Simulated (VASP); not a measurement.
Computed with PBE GGA, VASP's PBE PAW potentials (set 64) (plane waves; VASP 6.6.1).

The input files of a VASP run:

File KPOINTS:
```
k-points along high-symmetry lines
10
Line-mode
Reciprocal
  0.000000   0.000000   0.000000 ! GAMMA
  0.500000  -0.000000   0.000000 ! M

  0.500000  -0.000000   0.000000 ! M
  0.333333   0.333333   0.000000 ! K

  0.333333   0.333333   0.000000 ! K
  0.000000   0.000000   0.000000 ! GAMMA

  0.000000   0.000000   0.000000 ! GAMMA
  0.000000   0.000000   0.500000 ! A

  0.000000   0.000000   0.500000 ! A
  0.500000  -0.000000   0.500000 ! L

  0.500000  -0.000000   0.500000 ! L
  0.333333   0.333333   0.500000 ! H

  0.333333   0.333333   0.500000 ! H
  0.000000   0.000000   0.500000 ! A

  0.500000  -0.000000   0.500000 ! L
  0.500000  -0.000000   0.000000 ! M

  0.333333   0.333333   0.500000 ! H
  0.333333   0.333333   0.000000 ! K
```

### INCAR
```
# general
SYSTEM  = TiS2
PREC    = Accurate
ENCUT   = 520   # plane-wave cut-off (eV)
LREAL   = .FALSE.   # projection in real space or not
LASPH   = .TRUE.   # aspherical one-centre terms
ICHARG  = 11   # fixed density

# electronic loop
EDIFF   = 1E-7
NELM    = 100   # most electronic steps
ALGO    = Normal   # blocked Davidson
LMAXMIX = 4

# smearing
ISMEAR  = 0
SIGMA   = 0.05   # width (eV)

# functional
GGA     = PE

# output
LWAVE   = .FALSE.
LCHARG  = .FALSE.
LORBIT  = 11   # lm-projected
```

POSCAR:
```
TiS2
3.4105630
  0.4999999330  -0.8660253972   0.0000000000
  0.4999999330   0.8660253972   0.0000000000
  0.0000000000   0.0000000000   1.8574160344
Ti S
1 2
Cart
  0.9999998660   0.0000000000   1.8574160344
  0.4999999330   0.2886757097   0.4169089034
  0.4999999330  -0.2886757097   1.4405071311
```

POTCAR, in this order: Ti_sv S (PBE.64 set). Program: vasp_std. Read from the step before: CHGCAR.

Output of the run:

OUTCAR:
```
 ion  position               nearest neighbor table
   1  0.000  0.000  0.000-   2 2.43   3 2.43   3 2.43   2 2.43   3 2.43   2 2.43
   2  0.333  0.667  0.224-   1 2.43   1 2.43   1 2.43
   3  0.667  0.333  0.776-   1 2.43   1 2.43   1 2.43
  LATTYP: Found a hexagonal cell.
 ALAT       =     3.4105628662
 C/A-ratio  =     1.8574161073
 Subroutine PRICEL returns:
 Original cell was already a primitive cell.
 Subroutine GETGRP returns: Found 12 space group operations
The static configuration has the point symmetry D_3d.
The dynamic configuration has the point symmetry D_3d.
 Subroutine INISYM returns: Found 12 space group operations
   k-points           NKPTS =     90   k-points in BZ     NKDIM =     90   number of bands    NBANDS=     16
   number of dos      NEDOS =    301   number of ions     NIONS =      3
   total plane-waves  NPLWV =  37632
   dimension x,y,z NGX =    28 NGY =   28 NGZ =   48
   dimension x,y,z NGXF=    56 NGYF=   56 NGZF=   96
   ions per type =               1   2
   PREC   = accura    normal or accurate (medium, high low for compatibility)
   ISTART =      0    job   : 0-new  1-cont  2-samecut
   ICHARG =     11    charge: 1-file 2-atom 10-const
   ISPIN  =      1    spin polarized calculation?
   LNONCOLLINEAR =      F non collinear calculations
   LSORBIT =      F    spin-orbit coupling
   INIWAV =      1    electr: 0-lowe 1-rand  2-diag
   ENCUT  =  520.0 eV  38.22 Ry    6.18 a.u.   6.34  6.34 11.78*2*pi/ulx,y,z
   NELM   =    100;   NELMIN=  2; NELMDL= -5     # of ELM steps
   EDIFF  = 0.1E-06   stopping-criterion for ELM
   LREAL  =      F    real-space projection
   NLSPLINE    = F    spline interpolate recip. space projectors
   LMAXMIX     =    4 max onsite mixed and CHGCAR
   VOSKOWN=      0    Vosko Wilk Nusair interpolation
   EDIFFG = 0.1E-05   stopping-criterion for IOM
   NSW    =      0    number of steps for IOM
   NBLOCK =      1;   KBLOCK =      1    inner block; outer block
   IBRION =     -1    ionic relax: 0-MD 1-quasi-New 2-CG
   NFREE  =      0    steps in history (QN), initial steepest desc. (CG)
   ISIF   =      2    stress and relaxation
   ISYM   =      2    0-nonsym 1-usesym 2-fastsym
...
```

**OSZICAR**
```
       N       E                     dE             d eps       ncg     rms          rms(c)
DAV:   1     0.197140569612E+03    0.19714E+03   -0.12162E+04  2888   0.150E+03
DAV:   2    -0.155711258481E+01   -0.19870E+03   -0.19695E+03  3360   0.372E+02
DAV:   3    -0.186520389343E+02   -0.17095E+02   -0.16734E+02  4736   0.102E+02
DAV:   4    -0.191575731148E+02   -0.50553E+00   -0.49815E+00  3528   0.171E+01
DAV:   5    -0.191824900442E+02   -0.24917E-01   -0.24791E-01  4456   0.308E+00
DAV:   6    -0.191827315240E+02   -0.24148E-03   -0.24145E-03  3672   0.304E-01
DAV:   7    -0.191827403882E+02   -0.88643E-05   -0.88642E-05  4712   0.450E-02
DAV:   8    -0.191827404801E+02   -0.91810E-07   -0.92021E-07  3752   0.462E-03
   1 F= -.19182740E+02 E0= -.19178529E+02  d E =-.842345E-02
```

**OUTCAR**
```
 val. band max:        4.3419454743   @ k =   0.4815   0.0370   0.5000

 cond. band min:       4.3558195326   @ k =   0.5000   0.0000   0.2778



 k-point     1 :       0.0000    0.0000    0.0000
  band No.  band energies     occupation
      1     -53.4200      2.00000
      2     -29.6445      2.00000
      3     -29.5928      2.00000
      4     -29.5928      2.00000
      5      -9.2775      2.00000
      6      -7.9299      2.00000
      7      -0.6290      2.00000
      8       1.5437      2.00000
      9       1.5437      2.00000
     10       3.5996      2.00000
     11       4.3414      1.06970
     12       4.3414      1.06954
     13       4.7465      0.00000
     14       4.7465      0.00000
     15       5.1975      0.00000
     16       7.8583      0.00000

 k-point     2 :       0.0556    0.0000    0.0000
  band No.  band energies     occupation
      1     -53.4196      2.00000
      2     -29.6437      2.00000
      3     -29.5966      2.00000
      4     -29.5936      2.00000
      5      -9.2414      2.00000
      6      -7.9195      2.00000
      7      -0.5857      2.00000
      8       1.4503      2.00000
      9       1.5569      2.00000
     10       3.6564      2.00000
     11       3.9597      2.00000
     12       4.1094      2.00000
     13       4.8758      0.00000
     14       4.9700      0.00000
     15       5.2740      0.00000
     16       7.7379      0.00000

 k-point     3 :       0.1111    0.0000    0.0000
  band No.  band energies     occupation
      1     -53.4186      2.00000
      2     -29.6415      2.00000
      3     -29.6078      2.00000
      4     -29.5962      2.00000
      5      -9.1355      2.00000
      6      -7.8892      2.00000
      7      -0.4582      2.00000
      8       1.2211      2.00000
      9       1.5930      2.00000
     10       3.2824      2.00000
     11       3.7555      2.00000
     12       3.7670      2.00000
     13       4.8968      0.00000
     14       5.2825      0.00000
...
```

The density is held fixed in this step, so its total energy and stress have no physical meaning. Without a dispersion term in the relaxation, distances and binding between the weakly bound layers, chains or molecules are unreliable, and so is what depends on them.

The compound is TiS2 in the 1T layered structure. It was relaxed first, which changed the volume by +11 %.
